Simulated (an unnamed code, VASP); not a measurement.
# Cross-check of ZrN (ZrN strained to the junction's net) between VASP and the unnamed code

Aim: how closely do two programs agree when they are given the same cell, functional and k mesh? The cell is generated by rule, not measured, and may not be a known phase. The structure shown is the end of the unnamed-code relaxation below.

Main program and level: unnamed code; plane waves, with VASP 6.6.1 beside it; PBE.

## Step 1: Set-up

The structure is trigonal, space group R-3m (No. 166). The conventional cell has a = 3.290 Å, b = 3.290 Å, c = 7.878 Å, α = 90.00°, β = 90.00°, γ = 120.00°. Zr has 6 N at 2.31 Å nearest. N has 6 Zr at 2.31 Å nearest. Farther neighbours and most contacts between anions are not listed.

## Step 2: unnamed code: relaxation, PBE

The unnamed code runs on its default PAW (the set named soft_2) files.

This run makes the geometry at which the two programs are then compared.

input.yaml

```yaml
crystal:
  lattice:
    - [3.29, 0.0, 0.0]
    - [-1.645, 2.8492235785, 0.0]
    - [0.0, 0.0, 7.9034624376]
  atoms:
    - { symbol: Zr, position: [0.0, 0.0, 0.0] }
    - { symbol: "N", position: [0.3333333333, 0.6666666667, 0.1666666667] }
    - { symbol: Zr, position: [0.6666666667, 0.3333333333, 0.3333333333] }
    - { symbol: "N", position: [0.0, 0.0, 0.5] }
    - { symbol: Zr, position: [0.3333333333, 0.6666666667, 0.6666666667] }
    - { symbol: "N", position: [0.6666666667, 0.3333333333, 0.8333333333] }
kpoints:
  mp_grid: { grid: [12, 12, 4] }
scf:
  occupations: { method: fermi_dirac, width: 0.1 }
  max_iter: 150
hamiltonian:
  xc: pbe
relax:
  f_tol: 0.01
  max_steps: 40
  cell: { fix: [a, b, angles] }
```

Run with:

```sh
$ dft run input.yaml --threads 4 --pin off --max-ram 12288MiB --backend cpu --events-out ev --progress --plain --runs-dir out
```

Numbers of over 12 decimals in the logs are rounded to 6 here.

What it wrote:

```text
Engine: dft, aarch64-unknown-linux-gnu
Pseudopotentials: kind: paw
Pseudopotential: Zr, paw, valence charge 12, recommended cutoff 420 eV (normal), Zr.paw
Pseudopotential: N, paw, valence charge 5, recommended cutoff 420 eV (normal), N.paw
Functional definition: PBE
  parameter kappa = 0.804
  parameter beta = 0.066725
  exchange = pbe_x(kappa = kappa, mu = beta*pi^2/3)
  correlation = pbe_c(beta = beta)
Crystal: 6 atoms, lattice volume = 74.087 Å³
Basis set: ecut = 420 eV, 1467 PW (Γ), exchange–correlation on 48×48×108 points (8 copies of the dense FFT grid, shifted against one another)
Bands: 32, of which v1, the nominal top of the filled ones, is band 26 counted from 1 (25 counted from 0)
Symmetry: 36 space group operations
Space group: R-3m (ITA 166), of the structure as read, at distance tolerance 4.2e-5 Å
k-points: 69 of 576
Non-local potential: Zr, projectors of the file, l = 0: 3, l = 1: 2, l = 2: 2, l = 3: 2
Non-local potential: N, projectors of the file, l = 0: 2, l = 1: 2, l = 2: 1
PAW form: soft (Blöchl's): semilocal exchange-correlation on the pseudo side does not see the compensation charge
PAW one-centre angular grid: Zr, 590 points (default); XC on 64 Gauss nodes
PAW one-centre angular grid: N, 110 points (default); XC on 64 Gauss nodes
Initial density: superposition of atomic densities (neutral atoms: chi_scale 0, normalization atom), corrected by the library's trained network
Initial wavefunctions: pseudopotential atomic-orbital guess
Functional: x = pbe(κ = 0.804, μ = 0.219515), c = pbe(β = 0.066725)
SCF iter   1: F=—  HF=-13713.939112 eV  |F-HF|=—  |Δ(HF+E_count)|=         —  Δρ=1.33e-3  dr2=1.52e-3  ethr=1.77e-3  ⟨swp⟩=4.6  Hψ=8379  notcnv=0
preconditioner: auto → Kerker (q_TF=auto, 2.564 Å⁻¹)  [metal: Δε(μ)=0.048 eV  Ē_g=17.325 eV  σ=0.100 eV  W_gap=0.12  n_scr=24 (ndim 8)  ℏωp=28.9 eV  f_vac=0.000  D(μ)=1.89/eV (n_scr^D=4)]
SCF iter   2: F=—  HF=-13713.937081 eV  |F-HF|=—  |Δ(HF+E_count)|=   2.03e-3  Δρ=5.20e-4  dr2=1.55e-4  ethr=2.98e-6  ⟨swp⟩=2.0  Hψ=4498  notcnv=0
SCF iter   3: F=—  HF=-13713.937130 eV  |F-HF|=—  |Δ(HF+E_count)|=   4.92e-5  Δρ=2.53e-4  dr2=4.13e-5  ethr=3.05e-7  ⟨swp⟩=2.1  Hψ=3615  notcnv=0
SCF iter   4: F=—  HF=-13713.937129 eV  |F-HF|=—  |Δ(HF+E_count)|=   1.12e-6  Δρ=4.19e-5  dr2=8.65e-7  ethr=8.10e-8  ⟨swp⟩=2.0  Hψ=3692  notcnv=0
iter 5 did not close the SCF: its close was put off for the readings that it lacked (scf_convergence_deferred on its scf_iter line)
SCF iter   5: F=-13713.937129 eV  HF=-13713.937129 eV  |F-HF|=1.04e-8  |Δ(HF+E_count)|=   2.40e-7  Δρ=7.01e-6  dr2=3.36e-8  ethr=1.70e-9  ⟨swp⟩=2.9  Hψ=3908  notcnv=0
SCF iter   6: F=-13713.937129 eV  HF=-13713.937129 eV  |F-HF|=1.00e-9  |Δ(HF+E_count)|=  2.18e-11  Δρ=2.42e-6  dr2=2.85e-9  ethr=6.60e-11  ⟨swp⟩=2.0  Hψ=6917  notcnv=0
SCF 1 converged in 6 iterations: F = -13713.937129 eV  dr2 = 2.85e-9
  greatest PAW one-centre occupation: 0.995 electrons in one spin orbital (limit 2), on the Zr atom at site 4 (counted from 0), in its partial waves of l = 0
relax step   1: F+E_penalty+E_count = -13713.93712889 eV  Δ(F+E_penalty+E_count) = +0.000e0 eV  max|allowed force component| = 2.804e-27 eV/Å  Δτ_max = 0.0000 Å  P = -4.322 GPa  Ω = 74.087 Å³  fix = [a, b, alpha, beta, gamma]  reactions: a -5.834, b -5.834 GPa  (6 SCF iters, dr2 threshold 1.00e-7 eV, accepted)
[...]
relax step   2: F+E_penalty+E_count = -13713.93796861 eV  Δ(F+E_penalty+E_count) = -8.397e-4 eV  max|allowed force component| = 1.295e-26 eV/Å  Δτ_max = 0.0000 Å  P = -2.664 GPa  Ω = 73.569 Å³  energy of the carried Pulay correction = +1.166e-3 eV  fix = [a, b, alpha, beta, gamma]  (4 SCF iters, dr2 threshold 6.00e-7 eV, rejected (line search))
[...]
relax step   3: F+E_penalty+E_count = -13713.93864389 eV  Δ(F+E_penalty+E_count) = -1.515e-3 eV  max|allowed force component| = 7.737e-29 eV/Å  Δτ_max = 0.0000 Å  P = -3.563 GPa  Ω = 73.848 Å³  energy of the carried Pulay correction = +5.374e-4 eV  fix = [a, b, alpha, beta, gamma]  reactions: a -5.340, b -5.340 GPa  (7 SCF iters, accepted)
[...]
relax step   4: F+E_penalty+E_count = -13713.93811370 eV  Δ(F+E_penalty+E_count) = +5.302e-4 eV  max|allowed force component| = 3.602e-28 eV/Å  Δτ_max = 0.0000 Å  P = -3.574 GPa  Ω = 73.848 Å³  fix = [a, b, alpha, beta, gamma]  reactions: a -5.347, b -5.347 GPa  stress off target by 2.99e-2 GPa on what of the cell is left free  SCF on the basis re-selected at this cell (its energy is not comparable with the rows above)  (4 SCF iters)
basis re-selected at this cell: Δ(F+E_penalty+E_count) = +5.302e-4 eV, ΔP = -0.011 GPa vs the last step (what re-selecting the basis moved, of the pressure what is left beyond the Pulay correction that the steps carried, after the strain that the cell walked since its last selection, with what the two solves' SCF thresholds leave and, on support functions, any second-order correction that the steps lacked; it is no m [...]
SCF converged after 4 iterations
Free energy (F): -13713.938114 eV
Harris-Foulkes:  -13713.938114 eV  (|F-HF|=1.82e-12)
Internal energy: -13713.875216 eV  (E = F + TS)
E sigma→0 (E₀):  -13713.906665 eV
Entropy (-TS):   -0.062898 eV (-10.483 meV/atom)
Fermi energy:    17.280805 eV
--- Per-component energies (eV) ---
  E_band       = -97.829323
  E_kinetic    = 1398.249940
  E_local      = -1905.368746  (includes V_loc(G=0)·N_el)
  E_nonlocal   = 369.333205
  E_hartree    = 572.516499
  E_xc         = -671.537174
  E_vxc        = -810.533856  (∫ρ·V_xc dr)
  E_paw        = -9240.985892  (= ΣΔE_a)
  E_vpaw       = -294.543158  (= ΣTr[D̂ρ^β])
  E_aug_tail   = 0.000341  (compensation charges beyond the density's cutoff)
  E_ewald      = -4236.083388
  E_smearing   = -0.062898  (= −TS)
  E_closure    = 0.000000  (closes the sum)
  Σ components = -13713.938114   (vs F -13713.938114, Δ=0.00e0)
--- Forces (eV/Å), atoms counted from 1 ---
  atom   1  Zr     0.00000000     0.00000000     0.00000000
  atom   2  N      0.00000000     0.00000000     0.00000000
  atom   3  Zr     0.00000000    -0.00000000    -0.00000000
  atom   4  N      0.00000000     0.00000000     0.00000000
  atom   5  Zr     0.00000000     0.00000000     0.00000000
  atom   6  N      0.00000000     0.00000000     0.00000000
  max |Σ_I F_I| component: 6.44e-28 eV/Å
--- Stress (GPa, compression-positive) ---
       -5.346605      -0.000000       0.000000
        0.000000      -5.346605      -0.000000
       -0.000000      -0.000000      -0.029869
  P = ⅓ Tr σ = -3.5744 GPa (-35.744 kbar)
--- Relaxed structure (3 steps of the walk, 2 accepted, 1 SCFs on fresh bases) ---
  F+E_penalty+E_count = -13713.93811370 eV   max|allowed force component| = 3.602e-28 eV/Å   (the final SCF, on the basis selected at the relaxed cell)
  cell:  # Å, volume = 73.8477 Å³
    - [3.290000, 0, 0]
    - [-1.645000, 2.849224, 0]
    - [0, 0, 7.877971]
  atoms:
    - { symbol: Zr, position: [0, 0, 0] }
    - { symbol: N, position: [0.333333, 0.666667, 0.166667] }
    - { symbol: Zr, position: [0.666667, 0.333333, 0.333333] }
    - { symbol: N, position: [0, 0, 0.500000] }
    - { symbol: Zr, position: [0.333333, 0.666667, 0.666667] }
    - { symbol: N, position: [0.666667, 0.333333, 0.833333] }
```

The job ended after 9.8 s (4 threads of Arm Neoverse V1, shared host; peak memory 0.5 GiB).

## Step 3: VASP: single point, PBE

The same cell, functional, mesh and smearing now go to VASP, with its own data sets.

Lines of VASP's logs that name or quote its potential files are left out.

INCAR

```
SYSTEM = ZrN
PREC = Accurate
ENCUT = 600
EDIFF = 1E-06
NELM = 120
ISMEAR = -1
SIGMA = 0.1
LREAL = .FALSE.
ALGO = Normal
GGA = PE
NBANDS = 31
LASPH = .TRUE.
LORBIT = 11
LWAVE = .FALSE.
LCHARG = .FALSE.
ISIF = 2
GGA_COMPAT = .FALSE.
KPAR = 2
```

POSCAR

```
ZrN
1.0
    3.2900000000      0.0000000000      0.0000000000
   -1.6450000000      2.8492235785      0.0000000000
    0.0000000000      0.0000000000      7.8779713686
Zr N
3 3
Direct
    0.0000000000      0.0000000000      0.0000000000
    0.6666666667      0.3333333333      0.3333333333
    0.3333333333      0.6666666667      0.6666666667
    0.3333333333      0.6666666667      0.1666666667
    0.0000000000      0.0000000000      0.5000000000
    0.6666666667      0.3333333333      0.8333333333
```

KPOINTS

```
Automatic mesh
0
Gamma
12 12 4
0 0 0
```

The projector-augmented-wave data sets are Zr_sv and N (PBE family, release 64).

Run with:

```sh
$ mpirun -np 2 vasp_std
```

What it wrote:

```text
[banner, memory and clock lines left out]
running    2 mpi-ranks, on    1 nodes
 distrk:  each k-point on    1 cores,    2 groups
 distr:  one band on    1 cores,    1 groups

 POSCAR found type information on POSCAR ZrN
 POSCAR found :  2 types and       6 ions
 LDA part: xc-table for (Slater+PW92), standard interpolation
 POSCAR, INCAR and KPOINTS ok, starting setup
 FFT: planning ... GRIDC
 FFT: planning ... GRID_SOFT
 FFT: planning ... GRID
 WAVECAR not read
 entering main loop
       N       E                     dE             d eps       ncg     rms          rms(c)
DAV:   1     0.532669999278E+03    0.53267E+03   -0.30492E+04  4278   0.187E+03
DAV:   2    -0.258388921491E+02   -0.55851E+03   -0.54583E+03  5119   0.498E+02
DAV:   3    -0.692624617634E+02   -0.43424E+02   -0.43005E+02  6655   0.123E+02
DAV:   4    -0.715032766160E+02   -0.22408E+01   -0.22381E+01  6354   0.240E+01
DAV:   5    -0.715561235963E+02   -0.52847E-01   -0.52841E-01  5944   0.368E+00    0.360E+01
DAV:   6    -0.612379104824E+02    0.10318E+02   -0.65876E+01  4971   0.401E+01    0.154E+01
DAV:   7    -0.611636092108E+02    0.74301E-01   -0.60284E+00  6719   0.111E+01    0.884E+00
DAV:   8    -0.611371800067E+02    0.26429E-01   -0.38462E-01  5217   0.397E+00    0.958E-01
DAV:   9    -0.611266533699E+02    0.10527E-01   -0.13981E-01  6205   0.152E+00    0.655E-01
DAV:  10    -0.611259246540E+02    0.72872E-03   -0.18563E-02  5433   0.892E-01    0.158E-01
DAV:  11    -0.611260095826E+02   -0.84929E-04   -0.71065E-04  6478   0.200E-01    0.484E-02
DAV:  12    -0.611259852650E+02    0.24318E-04   -0.51415E-05  5773   0.423E-02    0.884E-03
DAV:  13    -0.611259858030E+02   -0.53799E-06   -0.23952E-06  4237   0.107E-02
   1 F= -.61125986E+02 E0= -.61094555E+02  d E =-.628617E-01
```

From OUTCAR (step 3):

```text
ion  position               nearest neighbor table
   1  0.000  0.000  0.000-   4 2.31   6 2.31   6 2.31   4 2.31   6 2.31   4 2.31   2 3.24   3 3.24
                             3 3.24   2 3.24   2 3.24   3 3.24
   2  0.667  0.333  0.333-   4 2.31   4 2.31   5 2.31   4 2.31   5 2.31   5 2.31   1 3.24   1 3.24
                             1 3.24   3 3.24   3 3.24   3 3.24
   3  0.333  0.667  0.667-   6 2.31   6 2.31   5 2.31   6 2.31   5 2.31   5 2.31   1 3.24   1 3.24
                             1 3.24   2 3.24   2 3.24   2 3.24
   4  0.333  0.667  0.167-   2 2.31   2 2.31   1 2.31   2 2.31   1 2.31   1 2.31
   5  0.000  0.000  0.500-   2 2.31   3 2.31   2 2.31   3 2.31   2 2.31   3 2.31
   6  0.667  0.333  0.833-   3 2.31   3 2.31   1 2.31   3 2.31   1 2.31   1 2.31

  LATTYP: Found a hexagonal cell.
 ALAT       =     3.2900000000
 C/A-ratio  =     2.3945201728

 Subroutine GETGRP returns: Found 12 space group operations
 (whereof 12 operations were pure point group operations)

The static configuration has the point symmetry D_3d.

 Found     69 irreducible k-points:

   k-points           NKPTS =     69   k-points in BZ     NKDIM =     69   number of bands    NBANDS=     31

   dimension x,y,z NGX =    28 NGY =   28 NGZ =   64
   dimension x,y,z NGXF=    56 NGYF=   56 NGZF=  128

   ENCUT  =  600.0 eV  44.10 Ry    6.64 a.u.   6.57  6.57 15.73*2*pi/ulx,y,z

   NELECT =      51.0000    total number of electrons

 k-points in reciprocal lattice and weights: Automatic mesh
   0.00000000  0.00000000  0.00000000       0.002
   0.08333333  0.00000000  0.00000000       0.010
   0.16666667 -0.00000000  0.00000000       0.010
   0.25000000 -0.00000000  0.00000000       0.010
   0.33333333 -0.00000000  0.00000000       0.010
   0.41666667 -0.00000000  0.00000000       0.010
   0.50000000 -0.00000000  0.00000000       0.005
   0.08333333  0.08333333  0.00000000       0.010
   0.16666667  0.08333333  0.00000000       0.021
[...]
0.33333333  0.25000000  0.50000000       0.021
   0.33333333  0.33333333  0.50000000       0.003

 average (electrostatic) potential at core
       1 -72.7090       2 -72.7090       3 -72.7090       4 -57.8393       5 -57.8393
       6 -57.8393

 E-fermi :  11.6906

 k-point     1 :       0.0000    0.0000    0.0000
  band No.  band energies     occupation
    ...
     23       9.0342      2.00000
     24       9.1427      2.00000
     25      11.1970      1.98574
     26      11.1970      1.98574
     27      11.4985      1.74452
     28      13.0134      0.00000
     29      13.0134      0.00000
     30      13.2372      0.00000
     31      13.2374      0.00000

 k-point     2 :       0.0833    0.0000    0.0000
  band No.  band energies     occupation
    ...
     23       8.7625      2.00000
     24       8.8192      2.00000
     25      11.2702      1.97058
     26      11.4877      1.76768
     27      11.7187      0.86066
     28      12.2233      0.00967
     29      12.7525      0.00005
     30      13.2575      0.00000
     31      13.4886      0.00000

 k-point     3 :       0.1667   -0.0000    0.0000
  band No.  band energies     occupation
    ...
     22       7.3168      2.00000
     23       8.1544      2.00000
     24       8.2118      2.00000
     25      11.1784      1.98815
     26      11.3187      1.95266
     27      12.1436      0.02133
     28      12.2976      0.00462
     29      12.8436      0.00002
     30      13.1681      0.00000
     31      14.1650      0.00000

  Total       -2.4019977     -2.4019977      0.0450284      0.0000000     -0.0000000      0.0000000
  in kB      -52.1130318    -52.1130318      0.9769220      0.0000000     -0.0000000      0.0000000
  external PRESSURE =     -34.4163806 kB  Pullay stress =       0.0000000 kB

  energy-cutoff  :      600.00
  volume of cell :       73.85
      direct lattice vectors                 reciprocal lattice vectors
     3.290000000  0.000000000  0.000000000     0.303951368  0.175486404  0.000000000
    -1.645000000  2.849223579  0.000000000     0.000000000  0.350972808  0.000000000
     0.000000000  0.000000000  7.877971369     0.000000000  0.000000000  0.126936232

 POSITION                                       TOTAL-FORCE (eV/Angst)
 -----------------------------------------------------------------------------------
      0.00000      0.00000      0.00000         0.000000     -0.000000     -0.000000
      1.64500      0.94974      2.62599        -0.000000      0.000000     -0.000000
     -0.00000      1.89948      5.25198        -0.000000     -0.000000     -0.000000
     -0.00000      1.89948      1.31300         0.000000     -0.000000     -0.000000
      0.00000      0.00000      3.93899         0.000000     -0.000000     -0.000000
      1.64500      0.94974      6.56498         0.000000     -0.000000      0.000000
 -----------------------------------------------------------------------------------
    total drift:                               -0.000000      0.000000      0.000000

  FREE ENERGIE OF THE ION-ELECTRON SYSTEM (eV)
  ---------------------------------------------------
  free  energy   TOTEN  =       -61.1259858030 eV

  energy  without entropy=      -61.0631240534  energy(sigma->0) =      -61.09455493

 total charge
# of ion       s       p       d       tot
------------------------------------------
    1        2.157   6.025   1.645   9.827
    2        2.157   6.025   1.645   9.827
    3        2.157   6.025   1.645   9.827
    4        1.238   2.453   0.000   3.691
    5        1.238   2.453   0.000   3.691
    6        1.238   2.453   0.000   3.691
--------------------------------------------------
tot         10.184  25.433   4.936  40.553

[... 3 further parts left out ...]
```

This run has no spin polarisation. Its electron count is odd, so without a moment it is a metal by construction.

## Step 4: Side by side

Known differences besides the potentials themselves: the cutoff is 420 eV in the unnamed code and 600 eV in VASP; the unnamed code's pressure holds a Pulay correction, VASP's none. Total energies have different zeros and are not compared.

Compared:

| quantity | unnamed code | VASP | difference |
| --- | --- | --- | --- |
| pressure (GPa) | -3.57 | -3.44 | -0.13 |

## Step 5: Results

| Quantity | Value |
| --- | --- |
| difference in pressure (single point, PBE) | -0.13 GPa |

What this shows: The difference in pressure is -0.13 GPa (single point, PBE), within the 1 GPa picked in this series as the mark of a large difference. Such differences can come from data sets, numerical settings and the points named under the comparisons, not from the functional's error against experiment.

[Lines on the potential files, build, host, timing and source positions are cut from VASP's logs without a mark.]

[Logs are printed without paths, hosts, clocks, repeated set-up lines and the standing remarks that a program may print on its own settings, such as how far it seeks lower states.]

[Hosts, paths, dates, database ids (printed as entryN), source tags and the programs' standing remarks are cut or masked in the printed files.]

[VASP runs that did not converge can be left out without a line of their own.]
